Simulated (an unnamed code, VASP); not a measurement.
# One calculation of CuF2, two programs

```
CELL_PARAMETERS angstrom
2.59395 -1.59014 0.00000
2.59395 1.59014 0.00000
-0.00255 0.00000 3.65801
ATOMIC_POSITIONS crystal
Cu 0.00000 0.00000 0.00000
F 0.68790 0.68790 0.28890
F 0.31210 0.31210 0.71110
```

The cell comes from a database or a generator and needn't be the stable form of this composition.

Alike in both runs: task single point; functional LDA; k mesh 7 × 7 × 5; occupations gaussian, width 0.05 eV; no spin polarisation; Hubbard terms Cu d U = 7 eV.

|  | VASP | unnamed code |
| --- | --- | --- |
| version | VASP 6.6.1 | unnamed code |
| potentials or method | VASP PAW LDA potentials, release 64 (Cu, F) | unnamed-code PAW |
| plane-wave cutoff (eV) | 520 | 420 |
| valence electrons in the cell | 25 | 33 |

|  | VASP | unnamed code | unnamed code less VASP |
| --- | --- | --- | --- |
| gap on the k mesh at the Fermi level (eV) | none | none | - |
| pressure (GPa) | -8.4 | -3.5 | +4.93 |
| largest component of the traceless stress (GPa) | 7.28 | 6.33 | -0.947 |
| rms of the force components (eV/Å) | 0.922 | 0.722 | -0.1994 |

The programs project onto different local orbitals, so the same U acts differently. Atom by atom the forces differ by 0.200 eV/Å (rms over components). A gap of «none» marks a metal or a gap that the smearing closes. The two sets of potentials don't hold the same shells in valence.

Caveats: an odd number of electrons without spin polarisation forces a metal; a magnetic or distorted state may lie lower; the run has no spin polarisation; U without spin polarisation on a metal has little footing; the pressure holds a Pulay correction of +1.2 GPa for the finite cutoff (unnamed code); the PAW data sets come from PBE, with cores solved anew for the run's functional, which leaves a small shift of forces and pressure (unnamed code).

Run times:

- unnamed code: 2.9 s of wall time on 2 threads of an AMD EPYC 7R43 (Zen 3), started by `dft run input.yaml --threads 2 --pin off --max-ram 5632MiB --backend cpu --events-out ev --progress --plain --runs-dir out`.

Each run was timed once on a shared host, so it is rough. A run may also have computed things that aren't shown. The unnamed code was a development build. These times show the scale of the cost.
